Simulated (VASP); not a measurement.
These are PBE GGA, VASP's PBE PAW potentials (set 64) (plane waves; VASP) values and carry that method's errors.

VASP ran on this input.

**INCAR**
```
ALGO = Normal   # blocked Davidson
ISIF = 2
EDIFF = 1E-6   # SCF stop (eV)
ISPIN = 2   # spin-polarised
LCHARG = .False.
LORBIT = 11
GGA = PE   # PBE
NELM = 100   # most electronic steps
LASPH = .True.   # aspherical one-centre terms
ISMEAR = -1
SYSTEM = Pr
SIGMA = 0.05   # width (eV)
LWAVE = .False.
PREC = Accurate
LREAL = .False.
LMAXMIX = 6   # l cut-off of mixed one-centre charges
ENCUT = 300
```

**POSCAR**
```
Pr
3.7515860
  1.0000000000   0.0000000000   0.0000000000
 -0.5000002666   0.8660257289   0.0000000000
  0.0000000000   0.0000000000   3.2052446619
Pr
4
Cartesian
  0.0000000000   0.0000000000   0.0000000000
  0.0000000000   0.0000000000   1.6026223309
 -0.0000006777   0.5773507746   0.8013111655
  0.5000004111   0.2886749543   2.4039334964
```

### KPOINTS
```
kpoints
0
gamma
7 7 2
0 0 0
```

POTCAR, in this order: Pr (PBE.64 set). Program: vasp_std. The INCAR's line for the spin-polarised start is left out here.

The resulting files:

**OSZICAR**
```
...
DAV:  12    -0.289183085128E+02   -0.78787E-01   -0.13566E+00  4472   0.521E+00    0.568E+01
DAV:  13    -0.289386991735E+02   -0.20391E-01   -0.42424E-01  4472   0.250E+00    0.579E+01
DAV:  14    -0.292321904302E+02   -0.29349E+00   -0.16990E-01  4280   0.174E+00    0.577E+01
DAV:  15    -0.273473478536E+02    0.18848E+01   -0.45205E-01  3640   0.440E+00    0.524E+01
DAV:  16    -0.218606346820E+02    0.54867E+01   -0.83552E+00  3536   0.151E+01    0.334E+01
DAV:  17    -0.212754645198E+02    0.58517E+00   -0.21341E+00  4472   0.778E+00    0.294E+01
DAV:  18    -0.214526221269E+02   -0.17716E+00   -0.54142E-01  4256   0.376E+00    0.279E+01
DAV:  19    -0.216374012349E+02   -0.18478E+00   -0.25538E-01  4224   0.228E+00    0.282E+01
DAV:  20    -0.217485073661E+02   -0.11111E+00   -0.18914E-01  4112   0.196E+00    0.284E+01
DAV:  21    -0.218461901864E+02   -0.97683E-01   -0.11238E-01  4269   0.117E+00    0.293E+01
DAV:  22    -0.218875560158E+02   -0.41366E-01   -0.65899E-02  4296   0.676E-01    0.300E+01
DAV:  23    -0.215263163352E+02    0.36124E+00   -0.32863E-01  3640   0.331E+00    0.240E+01
DAV:  24    -0.213346189448E+02    0.19170E+00   -0.66487E-01  3968   0.413E+00    0.211E+01
DAV:  25    -0.212352807143E+02    0.99338E-01   -0.19822E-01  4337   0.235E+00    0.185E+01
DAV:  26    -0.212391115867E+02   -0.38309E-02   -0.12785E-01  4368   0.132E+00    0.166E+01
DAV:  27    -0.211685745026E+02    0.70537E-01   -0.26473E+00  3592   0.552E+00    0.150E+01
DAV:  28    -0.212428363594E+02   -0.74262E-01   -0.81544E-01  4296   0.397E+00    0.145E+01
DAV:  29    -0.213026441561E+02   -0.59808E-01   -0.50691E-01  4352   0.172E+00    0.148E+01
DAV:  30    -0.213201499581E+02   -0.17506E-01   -0.32624E-01  3895   0.170E+00    0.137E+01
DAV:  31    -0.213088218136E+02    0.11328E-01   -0.21422E-01  4256   0.961E-01    0.143E+01
DAV:  32    -0.213222147251E+02   -0.13393E-01   -0.66514E-01  3864   0.365E+00    0.113E+01
DAV:  33    -0.214446807225E+02   -0.12247E+00   -0.40289E-01  4424   0.234E+00    0.132E+01
DAV:  34    -0.214690392797E+02   -0.24359E-01   -0.24783E-01  4389   0.219E+00    0.136E+01
DAV:  35    -0.215053827124E+02   -0.36343E-01   -0.27580E-01  4136   0.167E+00    0.132E+01
DAV:  36    -0.214962298544E+02    0.91529E-02   -0.28688E-01  3904   0.199E+00    0.121E+01
DAV:  37    -0.214425114168E+02    0.53718E-01   -0.14596E-01  4096   0.128E+00    0.107E+01
DAV:  38    -0.214445264631E+02   -0.20150E-02   -0.10018E-01  4200   0.117E+00    0.929E+00
DAV:  39    -0.214541071198E+02   -0.95807E-02   -0.61940E-02  4360   0.558E-01    0.924E+00
DAV:  40    -0.214405955276E+02    0.13512E-01   -0.44033E-02  4136   0.672E-01    0.885E+00
DAV:  41    -0.214371989443E+02    0.33966E-02   -0.33180E-02  4072   0.406E-01    0.850E+00
DAV:  42    -0.213996677152E+02    0.37531E-01   -0.53758E-02  3920   0.948E-01    0.725E+00
DAV:  43    -0.214157629008E+02   -0.16095E-01   -0.23611E-02  4432   0.485E-01    0.706E+00
DAV:  44    -0.214615837638E+02   -0.45821E-01   -0.25412E-02  4064   0.549E-01    0.686E+00
DAV:  45    -0.215039966616E+02   -0.42413E-01   -0.22136E-02  4072   0.497E-01    0.671E+00
DAV:  46    -0.215261060626E+02   -0.22109E-01   -0.26880E-02  4128   0.576E-01    0.681E+00
DAV:  47    -0.215176637481E+02    0.84423E-02   -0.41234E-02  4048   0.823E-01    0.660E+00
DAV:  48    -0.215285755392E+02   -0.10912E-01   -0.79747E-02  3901   0.111E+00    0.555E+00
DAV:  49    -0.215539660232E+02   -0.25390E-01   -0.64334E-02  4077   0.765E-01    0.505E+00
DAV:  50    -0.215798446859E+02   -0.25879E-01   -0.45177E-02  4336   0.526E-01    0.507E+00
DAV:  51    -0.215742610795E+02    0.55836E-02   -0.45621E-02  3720   0.712E-01    0.478E+00
DAV:  52    -0.215865253200E+02   -0.12264E-01   -0.35034E-02  4344   0.400E-01    0.480E+00
DAV:  53    -0.215909065299E+02   -0.43812E-02   -0.51903E-02  3824   0.566E-01    0.461E+00
DAV:  54    -0.216028666442E+02   -0.11960E-01   -0.40474E-02  4341   0.407E-01    0.465E+00
DAV:  55    -0.216091535913E+02   -0.62869E-02   -0.35485E-02  4104   0.347E-01    0.463E+00
DAV:  56    -0.215569487020E+02    0.52205E-01   -0.21964E-01  3653   0.188E+00    0.555E+00
DAV:  57    -0.215619836678E+02   -0.50350E-02   -0.97435E-02  4418   0.121E+00    0.505E+00
DAV:  58    -0.215679352468E+02   -0.59516E-02   -0.75910E-02  4376   0.835E-01    0.492E+00
DAV:  59    -0.215857826988E+02   -0.17847E-01   -0.51354E-02  4197   0.494E-01    0.495E+00
DAV:  60    -0.215851171457E+02    0.66555E-03   -0.46785E-02  4224   0.388E-01    0.506E+00
DAV:  61    -0.215818892323E+02    0.32279E-02   -0.52266E-02  3976   0.604E-01    0.477E+00
DAV:  62    -0.215838690081E+02   -0.19798E-02   -0.55791E-02  3818   0.123E+00    0.484E+00
DAV:  63    -0.215978868762E+02   -0.14018E-01   -0.52474E-02  4304   0.927E-01    0.494E+00
DAV:  64    -0.216116939804E+02   -0.13807E-01   -0.33786E-02  4104   0.628E-01    0.498E+00
DAV:  65    -0.216289024015E+02   -0.17208E-01   -0.38914E-02  4088   0.595E-01    0.490E+00
DAV:  66    -0.216327085320E+02   -0.38061E-02   -0.47227E-02  3833   0.128E+00    0.531E+00
DAV:  67    -0.216169191628E+02    0.15789E-01   -0.25688E-02  4432   0.561E-01    0.531E+00
DAV:  68    -0.216144955356E+02    0.24236E-02   -0.11502E-02  4197   0.304E-01    0.536E+00
DAV:  69    -0.216146438171E+02   -0.14828E-03   -0.10571E-02  3984   0.273E-01    0.535E+00
DAV:  70    -0.216165020088E+02   -0.18582E-02   -0.10977E-02  3888   0.378E-01    0.533E+00
DAV:  71    -0.216032586751E+02    0.13243E-01   -0.28882E-02  3784   0.766E-01    0.548E+00
DAV:  72    -0.216007849671E+02    0.24737E-02   -0.89724E-03  4092   0.361E-01    0.546E+00
DAV:  73    -0.216017444571E+02   -0.95949E-03   -0.52466E-03  4184   0.157E-01    0.547E+00
DAV:  74    -0.215947770312E+02    0.69674E-02   -0.75499E-03  3984   0.269E-01    0.544E+00
DAV:  75    -0.216018535267E+02   -0.70765E-02   -0.51784E-03  3943   0.338E-01    0.543E+00
DAV:  76    -0.216827609272E+02   -0.80907E-01   -0.10126E-01  3912   0.200E+00    0.634E+00
DAV:  77    -0.216654642869E+02    0.17297E-01   -0.16464E-02  4276   0.795E-01    0.638E+00
DAV:  78    -0.216637048328E+02    0.17595E-02   -0.48726E-03  4352   0.280E-01    0.643E+00
DAV:  79    -0.216673875257E+02   -0.36827E-02   -0.39917E-03  3973   0.260E-01    0.660E+00
DAV:  80    -0.216694205755E+02   -0.20330E-02   -0.87144E-02  3864   0.135E+00    0.712E+00
DAV:  81    -0.211719624340E+02    0.49746E+00   -0.27633E+00  3896   0.736E+00    0.822E+00
DAV:  82    -0.215893991001E+02   -0.41744E+00   -0.25867E-01  4146   0.290E+00    0.742E+00
DAV:  83    -0.216463146266E+02   -0.56916E-01   -0.10558E-01  4432   0.114E+00    0.738E+00
DAV:  84    -0.216859048922E+02   -0.39590E-01   -0.49470E-02  4306   0.779E-01    0.734E+00
DAV:  85    -0.216905623718E+02   -0.46575E-02   -0.30837E-02  4440   0.389E-01    0.741E+00
DAV:  86    -0.216999566482E+02   -0.93943E-02   -0.41602E-02  3917   0.129E+00    0.703E+00
DAV:  87    -0.217097672205E+02   -0.98106E-02   -0.21089E-02  4368   0.644E-01    0.704E+00
DAV:  88    -0.217068938021E+02    0.28734E-02   -0.79024E-03  4325   0.304E-01    0.703E+00
DAV:  89    -0.217171119190E+02   -0.10218E-01   -0.16386E-02  4096   0.555E-01    0.723E+00
DAV:  90    -0.217072981142E+02    0.98138E-02   -0.49841E-03  4226   0.262E-01    0.731E+00
DAV:  91    -0.216210375708E+02    0.86261E-01   -0.11714E-01  3904   0.195E+00    0.849E+00
DAV:  92    -0.216992417842E+02   -0.78204E-01   -0.55966E-02  4026   0.157E+00    0.885E+00
DAV:  93    -0.216575750303E+02    0.41667E-01   -0.11781E-02  4144   0.639E-01    0.874E+00
DAV:  94    -0.216252102414E+02    0.32365E-01   -0.12996E-02  3957   0.606E-01    0.881E+00
DAV:  95    -0.215550822087E+02    0.70128E-01   -0.31823E-02  3968   0.947E-01    0.886E+00
DAV:  96    -0.215014162991E+02    0.53666E-01   -0.63834E-01  3573   0.399E+00    0.896E+00
DAV:  97    -0.215094684083E+02   -0.80521E-02   -0.21533E-01  4349   0.269E+00    0.872E+00
DAV:  98    -0.215714663161E+02   -0.61998E-01   -0.81084E-02  4298   0.971E-01    0.864E+00
DAV:  99    -0.215913951960E+02   -0.19929E-01   -0.97199E-02  4144   0.719E-01    0.848E+00
DAV: 100    -0.215797297104E+02    0.11665E-01   -0.20506E-01  3842   0.181E+00
   1 F= -.21579730E+02 E0= -.21491134E+02  d E =-.177191E+00  mag=    12.0371
```

File OUTCAR:
```
------------------------ aborting loop EDIFF was not reached (unconverged)  ----------------------------
  FORCE on cell =-STRESS in cart. coord.  units (eV):
  Direction    XX          YY          ZZ          XY          YZ          ZX
  --------------------------------------------------------------------------------------
  Total       36.0679293     36.0679564     37.4790158     -0.0000111      0.0000000      0.0000000
  in kB      394.2712343    394.2715303    409.6963170     -0.0001214      0.0000000      0.0000000
  external PRESSURE =     399.4130272 kB  Pullay stress =       0.0000000 kB
  volume of cell :      146.57
      direct lattice vectors                 reciprocal lattice vectors
     3.751586000  0.000000000  0.000000000     0.266553932  0.153895009  0.000000000
    -1.875794000  3.248970000  0.000000000     0.000000000  0.307789853  0.000000000
     0.000000000  0.000000000 12.024751000     0.000000000  0.000000000  0.083161805
 POSITION                                       TOTAL-FORCE (eV/Angst)
 -----------------------------------------------------------------------------------
      0.00000      0.00000      0.00000        -0.000000      0.000000     -0.000000
      0.00000      0.00000      6.01238        -0.000000      0.000000     -0.000000
     -0.00000      2.16598      3.00619        -0.000000      0.000000      0.000000
      1.87579      1.08299      9.01856         0.000000      0.000000     -0.000000
 -----------------------------------------------------------------------------------
    total drift:                                0.000000     -0.000000      0.000000
  FREE ENERGIE OF THE ION-ELECTRON SYSTEM (eV)
  ---------------------------------------------------
  free  energy   TOTEN  =       -21.5797297104 eV

  energy  without entropy=      -21.4025389656  energy(sigma->0) =      -21.49113434

 total charge

# of ion       s       p       d       f       tot
--------------------------------------------------
    1        1.983   5.304   0.507   2.331  10.124
    2        1.983   5.304   0.507   2.331  10.124
    3        1.983   5.301   0.507   2.301  10.092
    4        1.983   5.301   0.507   2.301  10.092
--------------------------------------------------
tot          7.931  21.210   2.029   9.263  40.432

 magnetization (x)

# of ion       s       p       d       f       tot
--------------------------------------------------
    1       -0.010  -0.030   0.152   2.297   2.410
    2       -0.010  -0.030   0.152   2.297   2.410
    3       -0.011  -0.025   0.164   2.269   2.397
    4       -0.011  -0.025   0.164   2.269   2.397
--------------------------------------------------
tot         -0.041  -0.110   0.633   9.132   9.613
```
(Selected blocks of OUTCAR.)

**stdout**
```
...
 -----------------------------------------------------------------------------
|                                                                             |
|           W    W    AA    RRRRR   N    N  II  N    N   GGGG   !!!           |
|           W    W   A  A   R    R  NN   N  II  NN   N  G    G  !!!           |
|           W    W  A    A  R    R  N N  N  II  N N  N  G       !!!           |
|           W WW W  AAAAAA  RRRRR   N  N N  II  N  N N  G  GGG   !            |
|           WW  WW  A    A  R   R   N   NN  II  N   NN  G    G                |
|           W    W  A    A  R    R  N    N  II  N    N   GGGG   !!!           |
|                                                                             |
|     The electronic self-consistency was not achieved in the given           |
|     number of steps (NELM). The forces and other quantities evaluated       |
|     might not be reliable so examine the results carefully. If you find     |
|     spurious results, we suggest increasing NELM, if you were close to      |
|     convergence or switching to a different ALGO or adjusting the           |
|     density mixing parameters otherwise.                                    |
|                                                                             |
 -----------------------------------------------------------------------------

 -----------------------------------------------------------------------------
|                                                                             |
|           W    W    AA    RRRRR   N    N  II  N    N   GGGG   !!!           |
|           W    W   A  A   R    R  NN   N  II  NN   N  G    G  !!!           |
|           W    W  A    A  R    R  N N  N  II  N N  N  G       !!!           |
|           W WW W  AAAAAA  RRRRR   N  N N  II  N  N N  G  GGG   !            |
|           WW  WW  A    A  R   R   N   NN  II  N   NN  G    G                |
|           W    W  A    A  R    R  N    N  II  N    N   GGGG   !!!           |
|                                                                             |
|     Your highest band is occupied at some k-points! Unless you are          |
|     performing a calculation for an insulator or semiconductor, without     |
|     unoccupied bands, you have included TOO FEW BANDS!! Please increase     |
|     the parameter NBANDS in file INCAR to ensure that the highest band      |
|     is unoccupied at all k-points. It is always recommended to include      |
|     a few unoccupied bands to accelerate the convergence of                 |
|     molecular-dynamics runs (even for insulators or semiconductors),        |
|     since the presence of unoccupied bands improves wavefunction            |
|     prediction and helps to suppress 'band-crossings'.                      |
|                                                                             |
 -----------------------------------------------------------------------------

   1 F= -.21579730E+02 E0= -.21491134E+02  d E =-.177191E+00  mag=    12.0371
```

The run did not converge; its last values are not results.

At this cut-off the stress carries a Pulay error, which pulls relaxed volumes low. The run has a ferromagnetic start, with 2 μB on each atom.

The structure comes from a computed database's Pr entry; how it stands against other phases isn't given here. The cell was not relaxed at this level: its lattice is the database's scaled by 0.98, which makes the volume 5.9 % smaller. VASP warned that the highest band is occupied, so more bands are needed.
